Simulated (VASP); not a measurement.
VASP runs on MgTe (space group P6_3mc) share one base input (PBE GGA, plane waves, VASP's PBE PAW potentials (set 64)) and change the settings named in each case.

### KPOINTS
```
Automatic
0
G
4 4 3
0 0 0
```

**INCAR**
```
! general
SYSTEM   =  MgTe
PREC     =  Accurate
ENCUT    =  300   ! plane-wave cut-off (eV)
LREAL    =  .FALSE.
LASPH    =  .TRUE.

! electronic loop
EDIFF    =  1E-6   ! SCF stop (eV)
NELM     =  100
ALGO     =  Normal   ! blocked Davidson
LMAXMIX  =  4

! smearing
ISMEAR   =  -1   ! Fermi-Dirac
SIGMA    =  0.05

! functional
GGA      =  PE

! ions
ISIF     =  2   ! forces and stress, cell fixed

! output
LWAVE    =  .FALSE.
LCHARG   =  .FALSE.
```

File POSCAR:
```
MgTe
1
    4.6838400000     0.0000000000     0.0000000000
   -2.3419200000     4.0563250000     0.0000000000
    0.0000000000     0.0000000000     7.5895410000
Mg Te
2 2
Direct
  0.3333330000   0.6666670000   0.9959900000
  0.6666670000   0.3333330000   0.4959900000
  0.3333330000   0.6666670000   0.3740100000
  0.6666670000   0.3333330000   0.8740100000
```

POTCAR, in this order: Mg Te (PBE.64 set). Program: vasp_std.

| change | E(σ→0) (eV/atom) | pressure (GPa) |
|---|---|---|
| base run | -3.1889 | -1.35 |
| GGA = PS | ? | ? |
| GGA_COMPAT = .FALSE., LNONCOLLINEAR = .TRUE., LSORBIT = .TRUE., MAGMOM = 0.0 0.0 0.0 0.0 0.0 0.0 0.0 0.0 0.0 0.0 0.0 0.0, program vasp_ncl | -3.2338 | -1.30 |
| KPOINTS 1×1×1 Γ-centred mesh | -1.0972 | 7.52 |

**Question.** Some entries are withheld; supply them.

**Answer.** 
- GGA = PS, E(σ→0) (eV/atom): -3.4201
- GGA = PS, pressure (GPa): -2.31

Energies of different potentials or functionals have different zeros.

The structure comes from a computed database's MgTe entry; how it stands against other phases isn't given here. The cell was not relaxed at this level, its lattice was scaled by up to 2.5 %.
